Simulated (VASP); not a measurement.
# C: molecular dynamics at constant pressure

C, P6_3/mmc (no. 194), 16 atoms in the cell. PBEsol, molecular dynamics; PAW potentials C (PBE set).

Ensemble: NpT; Target temperature (K): 600; Held by ICONST: shape.

## Input

INCAR:
```
ALGO = Fast
EDIFF = 1E-5
ENCUT = 520
GGA = PS
IBRION = 0
ISIF = 3
ISMEAR = -1
ISYM = 0
KPAR = 8
LANGEVIN_GAMMA = 10
LANGEVIN_GAMMA_L = 10
LASPH = True
LCHARG = False
LREAL = Auto
LWAVE = False
MDALGO = 3
NELM = 60
NELMIN = 4
NSW = 100
PMASS = 20
POTIM = 1.0
PREC = Normal
RANDOM_SEED = 855464 0 0
SIGMA = 0.052
TEBEG = 600
TEEND = 600
```

KPOINTS:
```
k-points
0
Gamma
  3 3 2
```

ICONST:
```
LA 1 2 0
LA 1 3 0
LA 2 3 0
LR 1 0
LR 2 0
LR 3 0
S 1 0 0 0 0 0 0
S 0 1 0 0 0 0 0
S 0 0 1 0 0 0 0
S 0 0 0 1 -1 0 0
S 0 0 0 1.3628606 0 -1 0
```

POSCAR:
```
C
1.0
    4.9220000000      0.0000000000      0.0000000000
   -2.4610000000      4.2625770374      0.0000000000
    0.0000000000      0.0000000000      6.7080000000
C
16
Direct
    0.0000000000      0.0000000000      0.2500000000
    0.0000000000      0.5000000000      0.2500000000
    0.5000000000      0.0000000000      0.2500000000
    0.5000000000      0.5000000000      0.2500000000
    0.0000000000      0.0000000000      0.7500000000
    0.0000000000      0.5000000000      0.7500000000
    0.5000000000      0.0000000000      0.7500000000
    0.5000000000      0.5000000000      0.7500000000
    0.1666666667      0.3333333333      0.2500000000
    0.1666666667      0.8333333333      0.2500000000
    0.6666666667      0.3333333333      0.2500000000
    0.6666666667      0.8333333333      0.2500000000
    0.3333333333      0.1666666667      0.7500000000
    0.3333333333      0.6666666667      0.7500000000
    0.8333333333      0.1666666667      0.7500000000
    0.8333333333      0.6666666667      0.7500000000
```

Commands:
```
cat potpaw_PBE.64/C/POTCAR > POTCAR
mpirun -np 8 vasp_std > vasp.out
```

## Result

- Mean volume (Å³/atom): 8.825
- Mean temperature of atoms and cell together (K): 297
- Rise of the mean potential energy above the start (meV/atom): 40.3
- Electronic steps per ionic step after the first: 5.0

Course of the run:

| Time (fs) | Temperature (K) | Potential energy less the first (meV/atom) | Volume (Å³/atom) |
|---|---|---|---|
| 1 | 548 | 0.0 | 8.796 |
| 9 | 279 | 44.2 | 8.866 |
| 16 | 239 | 46.6 | 8.899 |
| 24 | 335 | 37.7 | 8.883 |
| 31 | 400 | 35.6 | 8.852 |
| 39 | 319 | 40.0 | 8.808 |
| 47 | 303 | 46.8 | 8.751 |
| 54 | 273 | 43.5 | 8.750 |
| 62 | 281 | 33.9 | 8.758 |
| 70 | 207 | 42.3 | 8.824 |
| 77 | 327 | 25.1 | 8.892 |
| 85 | 394 | 31.4 | 8.916 |
| 92 | 257 | 57.5 | 8.886 |
| 100 | 313 | 46.8 | 8.837 |

REPORT:
```
MDALGO =   3
        LANGEVIN_GAMMA =    10.000
      LANGEVIN_GAMMA_L =    10.000
               SCALING =       0
                 CNEXP =     9.000   14.000
                 PMASS =    20.00000
   LATTICE_CONSTRAINTS =   T T T (X,Y,Z) = 9 degree(s) of freedom
           EQUI_REGIME =      0
          SHAKEMAXITER =      1000
              SHAKETOL =   0.100000E-04
          SHAKETOLSOFT =   0.100000E-04
              SHAKESCA =    2.00000000
           RANDOM_SEED =            855464                0                0

   original number of atomic DOF:         48
   number of independent constraints:      5
   number of active DOF:                  43

========================================
         MD step No.       1
========================================

  Atomic velocities initialized by STEP_tb

  Lattice velocities initialized by STEP_tb

  RATTLE_vel converged in    3 steps

  >Const_vel
   cv> S   0.462653E-19
   cv> S  -0.125890E-18
   cv> S  -0.199786E-18
   cv> S  -0.147933E-17
   cv> S   0.433681E-18

  RATTLE_vel converged in    3 steps

  >Const_vel
   cv> S   0.127584E-18
   cv> S  -0.310278E-19
   cv> S   0.369414E-18
   cv> S  -0.278029E-17
   cv> S  -0.433681E-18

[... left out ...]
   cv> S   0.000000E+00

  RATTLE_vel converged in    3 steps

  >Const_vel
   cv> S   0.604914E-19
   cv> S   0.123828E-18
   cv> S  -0.135309E-19
   cv> S   0.444804E-18
   cv> S  -0.130104E-17

  RATTLE_pos converged in   13 steps

  >Const_coord
   cc> S    2.09440   2.09440  0.495209E-07
   cc> S    1.57080   1.57080  0.103363E-06
   cc> S    1.57080   1.57080  0.983571E-07
   cc> S    0.00000   0.00001  0.539784E-05
   cc> S   -0.00000  -0.00001 -0.645294E-05

   p_b>      0.000     -9.331      5.471     -3.860

   t_b>    600.000    327.320    234.631    312.685

  >Energies
                    E_tot             E_pot             E_kin               EPS                ES
   e_b>   -0.15246093E+03   -0.15322887E+03    0.76794017E+00    0.00000000E+00    0.00000000E+00

           RANDOM_SEED =            855464            11514                0
```

OSZICAR:
```
N       E                     dE             d eps       ncg     rms          rms(c)
DAV:   1     0.264656085006E+03    0.26466E+03   -0.33058E+04   820   0.146E+03
DAV:   2    -0.140833954575E+03   -0.40549E+03   -0.38691E+03  1040   0.299E+02
DAV:   3    -0.162956731579E+03   -0.22123E+02   -0.21838E+02   983   0.720E+01
DAV:   4    -0.163407950728E+03   -0.45122E+00   -0.45002E+00  1048   0.110E+01
DAV:   5    -0.163421234436E+03   -0.13284E-01   -0.13282E-01  1056   0.176E+00    0.181E+01
RMM:   6    -0.156180894593E+03    0.72403E+01   -0.68760E+00   820   0.107E+01    0.105E+01
RMM:   7    -0.153943404009E+03    0.22375E+01   -0.12121E+01   833   0.147E+01    0.259E+00
RMM:   8    -0.154080471172E+03   -0.13707E+00   -0.13427E+00   820   0.493E+00    0.175E+00
RMM:   9    -0.153971100049E+03    0.10937E+00   -0.29655E-01   820   0.252E+00    0.279E-01
RMM:  10    -0.153976776813E+03   -0.56768E-02   -0.53258E-02   832   0.122E+00    0.265E-01
RMM:  11    -0.153979107111E+03   -0.23303E-02   -0.36258E-02   820   0.882E-01    0.323E-01
RMM:  12    -0.153980604143E+03   -0.14970E-02   -0.84799E-03   822   0.477E-01    0.373E-01
[... left out ...]
     99 T=   336. E= -.15244641E+03 F= -.15327074E+03 E0= -.15326090E+03  EK= 0.82433E+00 SP= 0.00E+00 SK= 0.00E+00
[... last step whole ...]
       N       E                     dE             d eps       ncg     rms          rms(c)
DAV:   1    -0.153227651153E+03    0.43084E-01   -0.81107E-02   968   0.247E+00    0.129E-01
RMM:   2    -0.153228855923E+03   -0.12048E-02   -0.14453E-02   820   0.698E-01    0.686E-02
RMM:   3    -0.153228875467E+03   -0.19544E-04   -0.12118E-03   825   0.221E-01    0.425E-02
RMM:   4    -0.153228861387E+03    0.14080E-04   -0.32999E-04   824   0.987E-02    0.171E-02
RMM:   5    -0.153228866170E+03   -0.47838E-05   -0.58939E-05   766   0.421E-02
    100 T=   313. E= -.15246093E+03 F= -.15322887E+03 E0= -.15321910E+03  EK= 0.76794E+00 SP= 0.00E+00 SK= 0.00E+00
```

Limits: 100 fs of 16 atoms are too short for converged averages; the cell is only 4.3 Å across, so each atom moves in step with near copies of itself.

VASP 6.6.1 took 543 s on 8 cores (Intel Xeon Platinum 8259CL @ 2.50GHz (Skylake/Cascade Lake)), a shared host.
